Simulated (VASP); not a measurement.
Here is the system:

```
CELL_PARAMETERS angstrom
      7.14656     0.00000     0.00000
      0.00000     7.14656     0.00000
      0.00000     0.00000     7.14656
ATOMIC_POSITIONS crystal
  C  0.50000 0.00000 0.00000
  C  0.62906 0.12586 0.12155
  C  0.75000 0.25000 0.00000
  C  0.87500 0.37500 0.12500
  C  0.75000 0.00000 0.25000
  C  0.87500 0.12500 0.37500
  C  0.00000 0.00000 0.00000
  C  0.12210 0.12187 0.12750
  C  0.24626 0.25249 0.99905
  C  0.37343 0.37269 0.12518
  C  0.50684 0.50043 0.00253
  C  0.62347 0.61962 0.12790
  C  0.75000 0.75000 0.00000
  C  0.87500 0.87500 0.12500
  C  0.24570 0.99951 0.24567
  C  0.36906 0.11844 0.37013
  C  0.49660 0.24396 0.25599
  C  0.62565 0.38155 0.38057
  C  0.74847 0.49830 0.25212
  C  0.87500 0.62500 0.37500
  C  0.49528 0.00077 0.49477
  C  0.63125 0.13176 0.62222
  C  0.75378 0.24736 0.50670
  C  0.87500 0.37500 0.62500
  C  0.75000 0.00000 0.75000
  C  0.87500 0.12500 0.87500
  C  0.00000 0.50000 0.00000
  C  0.12526 0.62567 0.12309
  C  0.25000 0.75000 0.00000
  C  0.37500 0.87500 0.12500
  C  0.99898 0.25365 0.25307
  C  0.12665 0.37171 0.37745
  C  0.24564 0.50314 0.25165
  C  0.37648 0.62767 0.37557
  C  0.50118 0.75146 0.24729
  C  0.62500 0.87500 0.37500
  C  0.00000 0.00000 0.50000
  C  0.12610 0.11894 0.62960
  C  0.25557 0.24888 0.50073
  C  0.37670 0.38157 0.62732
  C  0.49926 0.49614 0.50541
  C  0.62166 0.61926 0.62744
  C  0.75000 0.75000 0.50000
  C  0.87500 0.87500 0.62500
  C  0.25000 0.00000 0.75000
  C  0.37500 0.12500 0.87500
  C  0.50258 0.24412 0.75009
  C  0.62500 0.37500 0.87500
  C  0.75000 0.50000 0.75000
  C  0.87500 0.62500 0.87500
  C  0.00000 0.75000 0.25000
  C  0.12500 0.87500 0.37500
  C  0.00531 0.49945 0.49525
  C  0.12480 0.61929 0.62473
  C  0.25258 0.75557 0.49758
  C  0.37500 0.87500 0.62500
  C  0.00000 0.25000 0.75000
  C  0.12500 0.37500 0.87500
  C  0.25630 0.49562 0.75639
  C  0.37500 0.62500 0.87500
  C  0.50000 0.75000 0.75000
  C  0.62500 0.87500 0.87500
  C  0.00000 0.75000 0.75000
  C  0.12500 0.87500 0.87500
  Li 0.37672 0.37889 0.37561
```
Cell charge +2.

All values below come from PBE GGA, VASP's PBE PAW potentials (set 64) (plane waves; VASP). Settings: PREC = Normal, LREAL = Auto, ISYM = 0, NELECT = 255.0, EDIFF = 1E-5, 400 eV cut-off, 1×1×1 Γ-centred mesh, Gaussian smearing of 0.050 eV, potentials C Li. Starting moments (MAGMOM): 65*0.0154. The cell's moment is fixed (NUPDOWN = 1).

At this cut-off the stress carries a Pulay error, which pulls relaxed volumes low. The cell is charged, with a uniform compensating background, so its pressure hangs on the arbitrary zero of the potential and isn't a physical one. The supercell is sampled at Γ alone, which is coarse: total energies, pressure and levels can be off, energies of defects by several tenths of an eV.

The ions are relaxed. What does this cell relax into?

```
CELL_PARAMETERS angstrom
      7.14656     0.00000     0.00000
      0.00000     7.14656     0.00000
      0.00000     0.00000     7.14656
ATOMIC_POSITIONS crystal
  C  0.50100 0.99941 0.99887
  C  0.62742 0.12131 0.12311
  C  0.75165 0.25009 0.99893
  C  0.87466 0.37408 0.12514
  C  0.75163 0.99943 0.24952
  C  0.87459 0.12321 0.37601
  C  0.00080 0.00025 0.99969
  C  0.12454 0.12401 0.12590
  C  0.25013 0.24960 0.99820
  C  0.37482 0.37438 0.11861
  C  0.50155 0.50107 0.99826
  C  0.62480 0.62433 0.12577
  C  0.75089 0.75039 0.99968
  C  0.87460 0.87415 0.12588
  C  0.25006 0.99869 0.24906
  C  0.37445 0.11707 0.37615
  C  0.50749 0.24385 0.24314
  C  0.63210 0.37440 0.37579
  C  0.75235 0.50107 0.24900
  C  0.87467 0.62495 0.37596
  C  0.50150 0.99869 0.50049
  C  0.62469 0.12403 0.62607
  C  0.75241 0.24960 0.50050
  C  0.87464 0.37402 0.62691
  C  0.75089 0.00023 0.74983
  C  0.87461 0.12394 0.87602
  C  0.99995 0.50054 0.99891
  C  0.12177 0.62703 0.12308
  C  0.25060 0.75116 0.99888
  C  0.37457 0.87416 0.12513
  C  0.99916 0.24955 0.24904
  C  0.11750 0.37392 0.37612
  C  0.24429 0.50700 0.24312
  C  0.37486 0.63157 0.37579
  C  0.50152 0.75185 0.24902
  C  0.62541 0.87419 0.37598
  C  0.99980 0.99930 0.50000
  C  0.12177 0.12125 0.62880
  C  0.24350 0.24299 0.50710
  C  0.37453 0.37397 0.63314
  C  0.50764 0.50706 0.50636
  C  0.62764 0.62703 0.62887
  C  0.75170 0.75119 0.49995
  C  0.87461 0.87410 0.62608
  C  0.25055 0.99930 0.75071
  C  0.37457 0.12321 0.87595
  C  0.50154 0.24956 0.75143
  C  0.62546 0.37410 0.87595
  C  0.75175 0.50053 0.75072
  C  0.87464 0.62417 0.87600
  C  0.99993 0.75122 0.24949
  C  0.12374 0.87413 0.37602
  C  0.99915 0.50098 0.50050
  C  0.12454 0.62412 0.62602
  C  0.25010 0.75187 0.50044
  C  0.37458 0.87410 0.62681
  C  0.99982 0.24999 0.75081
  C  0.12376 0.37401 0.87598
  C  0.25008 0.50098 0.75140
  C  0.37460 0.62493 0.87590
  C  0.50109 0.75118 0.75063
  C  0.62467 0.87409 0.87597
  C  0.00081 0.75035 0.74978
  C  0.12451 0.87409 0.87596
  Li 0.37509 0.37467 0.37579
```
Cell charge +2. The cell ends with 1.00 μB, on the first 30 sites 0.01 0.01 0.01 0.01 0.01 0.01 0.01 0.01 0.01 0.01 0.01 0.01 0.01 0.01 0.01 0.01 0.01 0.01 0.01 0.01 0.01 0.01 0.01 0.01 0.01 0.01 0.01 0.01 0.01 0.01 μB.

How much energy does the relaxation gain?

The energy (σ→0) changes by -36.9 meV/atom, in 15 ionic steps.

```
step  E(σ→0) (eV)  max force (eV/Å)  pressure (GPa)  volume (Å³)
----  -----------  ----------------  --------------  -----------
1       -591.3289             6.290           -6.51       365.00
2       -585.2006            16.813           -1.09       365.00
3       -593.4096             2.176           -7.48       365.00
4       -593.3139             3.124           -7.35       365.00
5       -593.6541             0.781           -7.59       365.00
6       -593.6775             0.804           -7.59       365.00
7       -593.7131             0.249           -7.61       365.00
8       -593.7225             0.301           -7.60       365.00
9       -593.7238             0.165           -7.60       365.00
10      -593.7273             0.127           -7.60       365.00
11      -593.7276             0.076           -7.60       365.00
12      -593.7286             0.085           -7.60       365.00
13      -593.7287             0.061           -7.60       365.00
14      -593.7290             0.036           -7.60       365.00
15      -593.7290             0.024           -7.60       365.00
```

The cell is a supercell with a defect, built from C (diamond): Li_i, charge +2. The moment is spread evenly over the carbon atoms: this is Li⁺ with a delocalised hole in diamond's valence band, not a Li²⁺ ion.
